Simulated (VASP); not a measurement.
# 1T-MnCl2 under 1T-ZrS2, AA in VASP, part 2 of 5

Wanted: how 1T-MnCl2 under 1T-ZrS2, AA relaxes, and what it costs to take an electron out.

VASP 6.6.1; PBE with D3(BJ), spin-polarised from a ferromagnetic start; plane waves and PAW (Cl, Mn, S, Zr_sv).

So far. Step 2 (Surface relaxation): The run used up its steps with a largest force of 0.09 eV/Å at its last finished step, so it is continued.

### Step 3. Going on with the relaxation

The relaxation goes on from where it stopped.

File INCAR:

```
SYSTEM = ZrMnS2Cl2
PREC = Normal
ENCUT = 400
EDIFF = 1E-05
NELM = 120
ISMEAR = -1
SIGMA = 0.05
LREAL = .FALSE.
ALGO = Fast
GGA = PE
IVDW = 12
NBANDS = 31
ISPIN = 2
MAGMOM = 0.6 0.6 4 0.6 0.6 0.6
LMAXMIX = 4
LORBIT = 11
LWAVE = .FALSE.
LCHARG = .FALSE.
KPAR = 2
IBRION = 1
NSW = 40
ISIF = 3
EDIFFG = -0.02
POTIM = 0.3
IDIPOL = 3
LDIPOL = .TRUE.
DIPOL = 0.5 0.5 0.489
LATTICE_CONSTRAINTS = .TRUE. .TRUE. .FALSE.
```

File POSCAR:

```
ZrMnS2Cl2
1.0
    3.6482291961      0.0000000000      0.0000000000
   -1.8241145980      3.1594591626      0.0000000000
    0.0000000000      0.0000000000     26.1595386706
Cl Mn S Zr
2 1 2 1
Direct
    0.6666666667      0.3333333333      0.3250089313
    0.3333333333      0.6666666667      0.4319303923
    0.0000000000      0.0000000000      0.3786823045
    0.6666666667      0.3333333333      0.5432866458
    0.3333333333      0.6666666667      0.6541098520
    0.0000000000      0.0000000000      0.5986280545
```

File KPOINTS:

```
Automatic mesh
0
Gamma
12 12 1
0 0 0
```

PAW data sets: Cl, Mn, S and Zr_sv (PBE family, release 64).

Run with:

```console
$ mpirun -np 2 vasp_std
```

Output:

```text
[... set-up lines as in an earlier step ...]
 entering main loop
       N       E                     dE             d eps       ncg     rms          rms(c)
DAV:   1     0.424373421013E+03    0.42437E+03   -0.15832E+04  2420   0.974E+02
DAV:   2     0.233859682735E+02   -0.40099E+03   -0.38278E+03  2843   0.285E+02
DAV:   3    -0.365381875949E+02   -0.59924E+02   -0.58096E+02  3652   0.111E+02
DAV:   4    -0.403504701670E+02   -0.38123E+01   -0.37457E+01  3682   0.322E+01
DAV:   5    -0.406585977895E+02   -0.30813E+00   -0.30713E+00  3972   0.542E+00    0.238E+01
RMM:   6    -0.106410532859E+03   -0.65752E+02   -0.10247E+02  2749   0.808E+01    0.918E+01
RMM:   7    -0.583395129366E+02    0.48071E+02   -0.17314E+01  2579   0.374E+01    0.514E+01
RMM:   8    -0.348899067492E+02    0.23450E+02   -0.12058E+01  2877   0.170E+01    0.184E+01
RMM:   9    -0.294908243387E+02    0.53991E+01   -0.27182E+00  2719   0.100E+01    0.192E+01
RMM:  10    -0.308746819185E+02   -0.13839E+01   -0.91512E-01  3064   0.474E+00    0.153E+01
RMM:  11    -0.348691122780E+02   -0.39944E+01   -0.25133E+00  3118   0.609E+00    0.107E+01
RMM:  12    -0.349684771193E+02   -0.99365E-01   -0.11291E+00  3243   0.476E+00    0.967E+00
RMM:  13    -0.358991651666E+02   -0.93069E+00   -0.79087E-01  3327   0.353E+00    0.639E+00
RMM:  14    -0.365345577986E+02   -0.63539E+00   -0.49714E-01  3338   0.267E+00    0.423E+00
RMM:  15    -0.368356728265E+02   -0.30112E+00   -0.28118E-01  3363   0.200E+00    0.309E+00
RMM:  16    -0.368080431975E+02    0.27630E-01   -0.91489E-02  3323   0.132E+00    0.269E+00
RMM:  17    -0.367916340898E+02    0.16409E-01   -0.60809E-02  3380   0.101E+00    0.202E+00
RMM:  18    -0.368670216968E+02   -0.75388E-01   -0.54209E-02  3399   0.971E-01    0.151E+00
RMM:  19    -0.369393326575E+02   -0.72311E-01   -0.44320E-02  3371   0.837E-01    0.116E+00
RMM:  20    -0.370164277517E+02   -0.77095E-01   -0.39630E-02  3353   0.750E-01    0.712E-01
RMM:  21    -0.371057181684E+02   -0.89290E-01   -0.31598E-02  3466   0.670E-01    0.488E-01
RMM:  22    -0.371594166400E+02   -0.53698E-01   -0.18657E-02  3349   0.510E-01    0.415E-01
RMM:  23    -0.371961761891E+02   -0.36760E-01   -0.14343E-02  3416   0.451E-01    0.278E-01
RMM:  24    -0.372278525896E+02   -0.31676E-01   -0.78339E-03  3361   0.306E-01    0.230E-01
RMM:  25    -0.372467028540E+02   -0.18850E-01   -0.39270E-03  3334   0.228E-01    0.200E-01
RMM:  26    -0.372656882438E+02   -0.18985E-01   -0.34329E-03  3341   0.207E-01    0.166E-01
RMM:  27    -0.372704771533E+02   -0.47889E-02   -0.32688E-03  3286   0.209E-01    0.109E-01
RMM:  28    -0.372706986478E+02   -0.22149E-03   -0.12957E-03  3230   0.136E-01    0.835E-02
RMM:  29    -0.372707956909E+02   -0.97043E-04   -0.82861E-04  3159   0.116E-01    0.555E-02
RMM:  30    -0.372707086700E+02    0.87021E-04   -0.61927E-04  3133   0.923E-02    0.252E-02
RMM:  31    -0.372706067595E+02    0.10191E-03   -0.35636E-04  2970   0.715E-02    0.169E-02
RMM:  32    -0.372705685353E+02    0.38224E-04   -0.22770E-04  2673   0.565E-02    0.134E-02
RMM:  33    -0.372705782522E+02   -0.97169E-05   -0.14282E-04  2320   0.450E-02    0.148E-02
RMM:  34    -0.372705845274E+02   -0.62752E-05   -0.90281E-05  2179   0.365E-02
   1 F= -.38819600E+02 E0= -.38819599E+02  d E =-.388196E+02  mag=     4.9996
 BRION: g(F)=  0.392E-03 g(S)=  0.287E-05
 bond charge predicted
       N       E                     dE             d eps       ncg     rms          rms(c)
DAV:   1    -0.372708250961E+02   -0.24684E-03   -0.12760E-02  2632   0.409E-01    0.770E-02
RMM:   2    -0.372708715021E+02   -0.46406E-04   -0.53726E-04  2679   0.126E-01    0.278E-02
RMM:   3    -0.372708923897E+02   -0.20888E-04   -0.12269E-04  2575   0.574E-02    0.269E-02
RMM:   4    -0.372709002762E+02   -0.78865E-05   -0.18846E-05  1768   0.305E-02
   2 F= -.38819978E+02 E0= -.38819977E+02  d E =-.377531E-03  mag=     4.9998
 BRION: g(F)=  0.177E-03 g(S)=  0.117E-05 retain N=  1 mean eig= 2.78
 eig:   2.779
 bond charge predicted
       N       E                     dE             d eps       ncg     rms          rms(c)
DAV:   1    -0.372710542242E+02   -0.16183E-03   -0.46879E-02  2790   0.873E-01    0.140E-01
RMM:   2    -0.372711842923E+02   -0.13007E-03   -0.18344E-03  2855   0.247E-01    0.465E-02
RMM:   3    -0.372712231052E+02   -0.38813E-04   -0.39515E-04  2940   0.113E-01    0.474E-02
RMM:   4    -0.372712294146E+02   -0.63094E-05   -0.58861E-05  2212   0.461E-02
   3 F= -.38820358E+02 E0= -.38820357E+02  d E =-.380279E-03  mag=     4.9998
 BRION: g(F)=  0.705E-05 g(S)=  0.439E-04 retain N=  1 mean eig= 0.55
 eig:   0.547
 reached required accuracy - stopping structural energy minimisation
```

The job ended after 3.4 min (2 MPI ranks of AMD EPYC 7R43, shared host; peak memory 0.69 GiB; 6.7 min of CPU time).

OUTCAR, selected parts (step 3):

```text
  LATTYP: Found a hexagonal cell.
 ALAT       =     3.6482291961
 C/A-ratio  =     7.1704756649

The static configuration has the point symmetry C_3v.

 Found     19 irreducible k-points:

   ENCUT  =  400.0 eV  29.40 Ry    5.42 a.u.   5.95  5.95 42.66*2*pi/ulx,y,z

   NELECT =      45.0000    total number of electrons

 Edisp (eV)   -1.54908

 dipolmoment           0.000000      0.000000      0.006124 electrons x Angstroem

 E-fermi :  -1.4506

 spin component 1
 k-point     1 :       0.0000    0.0000    0.0000
  band No.  band energies     occupation
    ...
     21      -2.7578      1.00000
     22      -2.0595      0.99999
     23      -2.0595      0.99999
     24      -1.9802      0.99997
     25      -1.9802      0.99997
     26      -0.3404      0.00000
     27      -0.3404      0.00000
     28       0.5582      0.00000
     29       1.9805      0.00000
     30       3.2159      0.00000
    ...

 k-point     2 :       0.0833    0.0000    0.0000
  band No.  band energies     occupation
    ...
     21      -2.6423      1.00000
     22      -2.5032      1.00000
     23      -2.2501      1.00000
     24      -2.1169      1.00000
     25      -2.0243      0.99999
     26      -0.2730      0.00000
     27      -0.0903      0.00000
     28       0.6691      0.00000
     29       2.1911      0.00000
     30       2.8771      0.00000
    ...

 k-point     3 :       0.1667    0.0000    0.0000
  band No.  band energies     occupation
    ...
     21      -3.4042      1.00000
     22      -2.6142      1.00000
     23      -2.5707      1.00000
     24      -2.2352      1.00000
     25      -2.0891      1.00000
     26      -0.3419      0.00000
     27       0.3976      0.00000
     28       0.9477      0.00000
     29       2.4168      0.00000
     30       2.8488      0.00000
    ...

 k-point     4 :       0.2500    0.0000    0.0000
  band No.  band energies     occupation
    ...
     21      -3.4532      1.00000
     22      -2.8911      1.00000
     23      -2.6246      1.00000
     24      -2.3256      1.00000
     25      -2.1259      1.00000
     26      -0.5408      0.00000
     27       0.8420      0.00000
     28       1.2347      0.00000
     29       2.6079      0.00000
     30       3.1508      0.00000
    ...

 Edisp (eV)   -1.54913

  Total      -0.06747    -0.06747    -0.00249    -0.00000    -0.00000     0.00000
  in kB      -0.35865    -0.35865    -0.01324    -0.00000    -0.00000     0.00000
  external pressure =       -0.24 kB  Pullay stress =        0.00 kB

  energy-cutoff  :      400.00
  volume of cell :      301.38
      direct lattice vectors                 reciprocal lattice vectors
     3.647370587 -0.000000000  0.000000000     0.274170111  0.158292188  0.000000000
    -1.823685294  3.158715586  0.000000000     0.000000000  0.316584375  0.000000000
     0.000000000  0.000000000 26.159538671     0.000000000  0.000000000  0.038226974

 POSITION                                       TOTAL-FORCE (eV/Angst)
 -----------------------------------------------------------------------------------
      1.82369      1.05291      8.50226         0.000000      0.000000     -0.003488
     -0.00000      2.10581     11.29710        -0.000000      0.000000     -0.009368
      0.00000      0.00000      9.90585        -0.000000      0.000000     -0.004303
      1.82369      1.05291     14.20610         0.000000     -0.000000      0.003658
     -0.00000      2.10581     17.11869         0.000000      0.000000      0.009958
      0.00000     -0.00000     15.66051        -0.000000      0.000000      0.003543
 -----------------------------------------------------------------------------------
    total drift:                                0.000000      0.000000      0.007469

  FREE ENERGIE OF THE ION-ELECTRON SYSTEM (eV)
  ---------------------------------------------------
  free  energy   TOTEN  =       -38.8203582776 eV

  energy  without entropy=      -38.8203556135  energy(sigma->0) =      -38.82035695

 reached required accuracy - stopping structural energy minimisation

 vacuum level on the upper side and lower side of the slab         4.586         4.482

 total charge
# of ion       s       p       d       tot
------------------------------------------
    1        1.600   3.530   0.000   5.130
    2        1.602   3.530   0.000   5.131
    3        0.200   0.206   4.910   5.316
    4        1.346   2.417   0.000   3.763
    5        1.345   2.415   0.000   3.760
    6        2.174   6.025   1.445   9.644
--------------------------------------------------
tot          8.266  18.122   6.356  32.744

 magnetization (x)
# of ion       s       p       d       tot
------------------------------------------
    1        0.009   0.096   0.000   0.105
    2        0.009   0.095   0.000   0.104
    3        0.031   0.024   4.374   4.429
    4        0.000   0.000   0.000   0.000
    5        0.000   0.000   0.000   0.000
    6        0.000   0.000   0.002   0.002
--------------------------------------------------
tot          0.050   0.215   4.376   4.641

[... 4 parts as in an earlier step ...]

[... 10 further parts left out ...]
```

CONTCAR:

```
ZrMnS2Cl2
   1.00000000000000
     3.6473705874833562   -0.0000000000000136    0.0000000000000000
    -1.8236852936917012    3.1587155857261204    0.0000000000000000
     0.0000000000000000    0.0000000000000000   26.1595386705999999
  Cl              Mn              S               Zr
     2     1     2     1
Direct
     0.6666666667000030    0.3333333332999970    0.3250157518995347
     0.3333333332999970    0.6666666667000030    0.4318540186376965
     0.0000000000000000    0.0000000000000000    0.3786705694836705
     0.6666666667000030    0.3333333332999970    0.5430562206938687
     0.3333333332999970    0.6666666667000030    0.6543956123033995
     0.0000000000000000   -0.0000000000000000    0.5986540073818316
```

The cell holds one magnetic atom, so no antiferromagnetic order fits into it. The gap is read on the k-mesh alone, so it is an upper bound where the band edges lie off the mesh. LASPH is off, so gradient terms of the non-spherical density inside the spheres are left out; for open d or f shells this can shift gaps and moments. The data set Mn keeps the semicore shell frozen, which is cheaper and a little less accurate. The run keeps the 6 symmetry operations of its start, so it cannot find a distortion of lower symmetry.

Step by step:

| step | energy less that of the first step (eV) | largest force (eV/Å) | pressure (GPa) | volume (Å³) |
| --- | --- | --- | --- | --- |
| 1 | 0.0000 | 0.0896 | 0.02 | 301.53 |
| 2 | -0.0004 | 0.0589 | 0.02 | 301.48 |
| 3 | -0.0008 | 0.0100 | -0.02 | 301.38 |

| cell as run | before | after | change |
| --- | --- | --- | --- |
| a (Å) | 3.648 | 3.647 | -0.0 % |
| b (Å) | 3.648 | 3.647 | -0.0 % |

Final coordinates:

```cif
data_structure
_symmetry_space_group_name_H-M 'P 1'
_symmetry_Int_Tables_number 1
_cell_length_a 3.6474
_cell_length_b 3.6474
_cell_length_c 26.1595
_cell_angle_alpha 90.000
_cell_angle_beta 90.000
_cell_angle_gamma 120.000
_cell_volume 301.38
loop_
_atom_site_label
_atom_site_type_symbol
_atom_site_fract_x
_atom_site_fract_y
_atom_site_fract_z
_atom_site_occupancy
Cl1 Cl 0.66667 0.33333 0.32502 1
Cl2 Cl 0.33333 0.66667 0.43185 1
Mn3 Mn 0.00000 0.00000 0.37867 1
S4 S 0.66667 0.33333 0.54306 1
S5 S 0.33333 0.66667 0.65440 1
Zr6 Zr 0.00000 0.00000 0.59865 1
```

This step gave:

```
electronic cycles                                 : 42
electrons                                         : 45
free energy (TOTEN)                               : -38.82 eV
Fermi energy                                      : -1.451 eV
moment of the cell, from the last line of the log : 5.000 μB
labelled metallic, from the levels on this mesh   : no
dipole moment                                     : 0, 0, 0.006124 e·Å
gap on the k-mesh                                 : 1.052 eV
least direct gap on the k-mesh                    : 1.151 eV
```

Spin moment in the PAW sphere by atom:

| atom | spin moment in the PAW sphere (μB) |
| --- | --- |
| Cl1 | 0.10 |
| Cl2 | 0.10 |
| Mn3 | 4.43 |
| S4 | 0.00 |
| S5 | 0.00 |
| Zr6 | 0.00 |

The run ended after 3 ionic steps, 0.001 eV below its first step, once forces and stress met EDIFFG = -0.02.

Only the dipole across the slab is computed (IDIPOL = 3); zeros along the plane are no results.

(Continued in part 3 of 5.)

[Lines on the potential files, build, host, timing and source positions are cut from VASP's logs without a mark.]

[Logs are printed without paths, hosts, clocks, repeated set-up lines and the standing remarks that a program may print on its own settings, such as how far it seeks lower states.]

[Hosts, paths, dates, database ids (printed as entryN), source tags and the programs' standing remarks are cut or masked in the printed files.]

[In band tables of VASP the shares of atoms and orbitals are scaled to a sum of 1 inside the atoms' spheres.]

[Runs that stopped without an error message from VASP are left out.]
